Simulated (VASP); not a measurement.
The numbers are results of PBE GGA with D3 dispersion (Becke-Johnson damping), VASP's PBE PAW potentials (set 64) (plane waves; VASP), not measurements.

The input files of a VASP run:

### KPOINTS
```
Automatic mesh
0
Gamma
4 4 1
0 0 0
```

### INCAR
```
! general
SYSTEM  = WSe2 on Cu
PREC    = Normal
ENCUT   = 350
LREAL   = Auto
LASPH   = .TRUE.
SYMPREC = 1E-4

! electronic loop
EDIFF   = 1E-6
NELM    = 100
NELMIN  = 4
ALGO    = Normal
LMAXMIX = 6

! smearing
ISMEAR  = 1
SIGMA   = 0.1

! functional
GGA     = PE
IVDW    = 12

! output
LWAVE   = .FALSE.
LCHARG  = .FALSE.
LORBIT  = 11
LVHAR   = .TRUE.

! other
LDIPOL  = .TRUE.
IDIPOL  = 3
DIPOL   = 0.5 0.5 0.5
```

### POSCAR
```
WSe2 on Cu
1.0
  6.5600000000   0.0000000000   0.0000000000
 -3.2800000000   5.6811260000   0.0000000000
  0.0000000000   0.0000000000  27.4963830000
Cu W Se
28 4 8
Cart
  0.0000000000   0.0000000000   7.6183347889
  0.4726718112   1.3550106963   9.7038625135
  1.4079430927   0.2655540889  11.7739998362
  0.0000000000   0.0000000000  13.8185389502
 -0.4704784450   2.4360488520   7.6199396483
 -0.0000032800   3.7874192270   9.7201254830
  0.9468069523   2.7001704882  11.7918536996
 -0.4595932320   2.4422096122  13.8523983757
 -0.9350803459   4.8705478127   7.6199396483
  2.8074554502   0.5452897540   9.7047357987
  0.4681800194   5.1509995354  11.7918536996
 -0.9351875769   4.8580405628  13.8523983757
  1.8741970430   1.6251333360   7.6072785483
  2.3485071082   2.9771536608   9.7047357987
  3.2800032800   1.8937067730  11.8079126817
  1.8744489444   1.5960066143  13.8972140484
  1.4055587908   4.0556553352   7.6199396483
  1.8701902750   5.4129664012   9.7038625135
  2.8060050664   4.3290346094  11.7739998362
  1.3947808089   4.0620018251  13.8523983757
  4.2154945643   0.8105353976   7.6072785483
  4.6840374416   2.1586825852   9.7047357987
  5.6260518399   1.0865373022  11.7739998362
  4.2405930974   0.8253169114  13.8972140484
  3.7503083927   3.2454572664   7.6072785483
 -2.3428620862   4.5942749025   9.7038625135
 -1.4149869718   3.5110819763  11.7918536996
  3.7249579582   3.2598024743  13.8972140484
  1.6390907650   2.8449359161  18.0587679548
 -0.0033324397   5.6781521220  18.0587679548
 -1.6357583263   2.8391639625  18.0587679548
  0.0000000000   0.0000000000  18.0460665891
 -0.0000032800   3.7874192270  19.7440259185
 -0.0000032800   3.7874192270  16.3474930867
  1.6366043538   0.9476139552  19.7377978118
  1.6458199903   0.9606043253  16.3620757962
  3.2823491157   3.7899782380  19.7377978118
  3.2889912885   3.7755020784  16.3620757962
  4.9210366916   0.9435394874  19.7377978118
  4.9051788811   0.9450252774  16.3620757962
```

POTCAR, in this order: Cu W Se (PBE.64 set). Program: vasp_std. Read from the step before: WAVECAR.

The run wrote:

File OUTCAR:
```
 ion  position               nearest neighbor table
   1  0.000  0.000  0.277-  25 2.48  13 2.48  21 2.48   5 2.48  17 2.48   9 2.48   2 2.53  26 2.53
                            18 2.53
   2  0.191  0.239  0.353-  10 2.47   6 2.48  14 2.48  22 2.48  26 2.49  18 2.49  23 2.52   3 2.52
                             7 2.53   5 2.53   1 2.53  13 2.54
   3  0.238  0.047  0.428-  11 2.47   7 2.48  27 2.48  15 2.48  19 2.48  23 2.48   4 2.50  10 2.51
                            26 2.52   2 2.52  12 2.53  16 2.55
   4  0.000  0.000  0.503-  28 2.46  16 2.46  24 2.46   8 2.49  20 2.49  12 2.49  19 2.50  23 2.50
                             3 2.50
   5  0.143  0.429  0.277-  25 2.48   9 2.48  17 2.48  21 2.48  13 2.48   1 2.48  22 2.53   2 2.53
                             6 2.54
   6  0.333  0.667  0.354-  26 2.48  18 2.48   2 2.48  10 2.48  22 2.48  14 2.48  27 2.52  11 2.52
                             7 2.52   9 2.54   5 2.54  17 2.54
   7  0.382  0.475  0.429-  15 2.47  19 2.47   3 2.48  23 2.48  11 2.50  27 2.50   8 2.51  20 2.51
                             6 2.52   2 2.53  14 2.53  16 2.55
   8  0.145  0.430  0.504-  12 2.46  20 2.46  24 2.46  16 2.48   4 2.49   7 2.51  27 2.51  28 2.51
                            23 2.53
   9  0.286  0.857  0.277-  21 2.48   5 2.48  17 2.48  13 2.48  25 2.48   1 2.48  10 2.53  26 2.53
                             6 2.54
  10  0.476  0.096  0.353-   2 2.47  14 2.47  22 2.47  18 2.48  26 2.48   6 2.48   3 2.51  11 2.53
                             9 2.53  13 2.54  21 2.54  15 2.54
  11  0.525  0.907  0.429-  15 2.47   3 2.47  23 2.48  19 2.48   7 2.50  27 2.50  20 2.51  12 2.51
                             6 2.52  18 2.53  10 2.53  24 2.55
  12  0.285  0.855  0.504-   8 2.46  20 2.46  16 2.46  28 2.48   4 2.49  27 2.51  11 2.51  24 2.51
                             3 2.53
...
```

### OSZICAR
```
       N       E                     dE             d eps       ncg     rms          rms(c)
DAV:   1    -0.184531628818E+03   -0.18453E+03   -0.61175E-03  3236   0.146E+00    0.216E-01
DAV:   2    -0.184619948402E+03   -0.88320E-01   -0.25789E-01  2636   0.936E+00    0.124E+00
DAV:   3    -0.184527875833E+03    0.92073E-01   -0.24043E-01  2496   0.802E+00    0.794E-02
DAV:   4    -0.184528064265E+03   -0.18843E-03   -0.11198E-03  2708   0.631E-01    0.141E-02
DAV:   5    -0.184528111977E+03   -0.47712E-04   -0.47632E-04  2136   0.175E-01    0.211E-02
DAV:   6    -0.184528116787E+03   -0.48101E-05   -0.10684E-04  2124   0.857E-02    0.773E-03
DAV:   7    -0.184528116727E+03    0.60732E-07   -0.88660E-06  2120   0.265E-02
   1 F= -.20416098E+03 E0= -.20415756E+03  d E =-.102603E-01
```

### OUTCAR
```
------------------------ aborting loop because EDIFF is reached ----------------------------------------
 Edisp (eV)  -19.63286
  FORCE on cell =-STRESS in cart. coord.  units (eV):
  Direction    XX          YY          ZZ          XY          YZ          ZX
  --------------------------------------------------------------------------------------
  Total       7.15400     7.15400    -1.06286    -0.00006    -0.00000    -0.00000
  in kB      11.18524    11.18524    -1.66177    -0.00009    -0.00000    -0.00000
  external pressure =        6.90 kB  Pullay stress =        0.00 kB
  volume of cell :     1024.74
      direct lattice vectors                 reciprocal lattice vectors
     6.560000000  0.000000000  0.000000000     0.152439024  0.088010722  0.000000000
    -3.280000000  5.681126000  0.000000000     0.000000000  0.176021444  0.000000000
     0.000000000  0.000000000 27.496383000     0.000000000  0.000000000  0.036368420
 POSITION                                       TOTAL-FORCE (eV/Angst)
 -----------------------------------------------------------------------------------
      0.00000      0.00000      7.61833        -0.000000      0.000000     -0.014540
      0.47267      1.35501      9.70386        -0.001333     -0.000550      0.000360
      1.40794      0.26555     11.77400         0.002422      0.000251      0.001857
      0.00000      0.00000     13.81854        -0.000000      0.000000     -0.007111
     -0.47048      2.43605      7.61994         0.000001     -0.000769     -0.012315
     -0.00000      3.78742      9.72013        -0.000000      0.000000      0.013613
      0.94681      2.70017     11.79185        -0.003185     -0.003712      0.010432
     -0.45959      2.44221     13.85240         0.004239     -0.002290     -0.000288
     -0.93508      4.87055      7.61994        -0.000667      0.000383     -0.012315
      2.80746      0.54529      9.70474         0.004153      0.001080      0.003522
      0.46818      5.15100     11.79185         0.004807     -0.000902      0.010432
     -0.93519      4.85804     13.85240        -0.004103     -0.002526     -0.000288
      1.87420      1.62513      7.60728        -0.001516      0.002513     -0.013116
      2.34851      2.97715      9.70474        -0.001141     -0.004137      0.003522
      3.28000      1.89371     11.80791         0.000000      0.000000      0.029393
      1.87445      1.59601     13.89721        -0.002780      0.001789      0.009198
      1.40556      4.05566      7.61994         0.000666      0.000386     -0.012315
      1.87019      5.41297      9.70386         0.001142     -0.000879      0.000360
      2.80601      4.32903     11.77400        -0.000994     -0.002223      0.001857
      1.39478      4.06200     13.85240        -0.000136      0.004816     -0.000288
      4.21549      0.81054      7.60728        -0.001418     -0.002569     -0.013116
      4.68404      2.15868      9.70474        -0.003012      0.003056      0.003522
      5.62605      1.08654     11.77400        -0.001428      0.001972      0.001857
      4.24059      0.82532     13.89721        -0.000160     -0.003302      0.009198
      3.75031      3.24546      7.60728         0.002934      0.000056     -0.013116
     -2.34286      4.59427      9.70386         0.000190      0.001429      0.000360
     -1.41499      3.51108     11.79185        -0.001622      0.004614      0.010432
      3.72496      3.25980     13.89721         0.002939      0.001512      0.009198
      1.63909      2.84494     18.05877         0.004116      0.003978      0.003766
     -0.00333      5.67815     18.05877        -0.005503      0.001576      0.003766
     -1.63576      2.83916     18.05877         0.001387     -0.005554      0.003766
      0.00000      0.00000     18.04607        -0.000000      0.000000      0.001867
     -0.00000      3.78742     19.74403        -0.000000      0.000000      0.015417
     -0.00000      3.78742     16.34749        -0.000000      0.000000     -0.019228
      1.63660      0.94761     19.73780        -0.000440      0.006239      0.003925
      1.64582      0.96060     16.36208        -0.000697     -0.006607     -0.013809
      3.28235      3.78998     19.73780         0.005623     -0.002738      0.003925
      3.28899      3.77550     16.36208        -0.005373      0.003907     -0.013809
      4.92104      0.94354     19.73780        -0.005183     -0.003501      0.003925
      4.90518      0.94503     16.36208         0.006071      0.002700     -0.013809
 -----------------------------------------------------------------------------------
    total drift:                                0.009988     -0.004597      0.099689
  FREE ENERGIE OF THE ION-ELECTRON SYSTEM (eV)
  ---------------------------------------------------
  free  energy   TOTEN  =      -204.1609793036 eV

  energy  without entropy=     -204.1507190430  energy(sigma->0) =     -204.15755922

 total charge

# of ion       s       p       d       tot
------------------------------------------
    1        0.468   0.340   9.177   9.985
    2        0.464   0.426   9.181  10.071
    3        0.468   0.427   9.184  10.079
    4        0.483   0.350   9.202  10.035
    5        0.473   0.336   9.179   9.988
    6        0.462   0.426   9.178  10.065
    7        0.463   0.429   9.179  10.071
    8        0.475   0.359   9.193  10.026
    9        0.473   0.336   9.179   9.988
   10        0.465   0.423   9.182  10.070
   11        0.463   0.429   9.179  10.071
   12        0.475   0.359   9.193  10.026
   13        0.475   0.333   9.180   9.988
   14        0.465   0.423   9.182  10.070
   15        0.460   0.427   9.180  10.067
   16        0.465   0.387   9.176  10.028
   17        0.473   0.336   9.179   9.988
   18        0.464   0.426   9.181  10.071
   19        0.468   0.427   9.184  10.079
   20        0.475   0.359   9.193  10.026
   21        0.475   0.333   9.180   9.988
   22        0.465   0.423   9.182  10.070
   23        0.468   0.427   9.184  10.079
   24        0.465   0.387   9.176  10.028
   25        0.475   0.333   9.180   9.988
   26        0.464   0.426   9.181  10.071
   27        0.463   0.429   9.179  10.071
   28        0.465   0.387   9.176  10.028
   29        0.531   0.612   4.213   5.356
   30        0.531   0.612   4.213   5.356
   31        0.531   0.612   4.213   5.356
   32        0.529   0.608   4.208   5.345
   33        1.475   2.349   0.069   3.893
   34        1.477   2.322   0.085   3.884
   35        1.475   2.346   0.069   3.890
   36        1.475   2.334   0.088   3.897
   37        1.475   2.346   0.069   3.890
   38        1.475   2.334   0.088   3.897
   39        1.475   2.346   0.069   3.890
   40        1.475   2.334   0.088   3.897
--------------------------------------------------
tot         27.040  32.054 274.573 333.667
```
(Selected blocks of OUTCAR.)

The cell is a stack of two materials on one in-plane lattice.
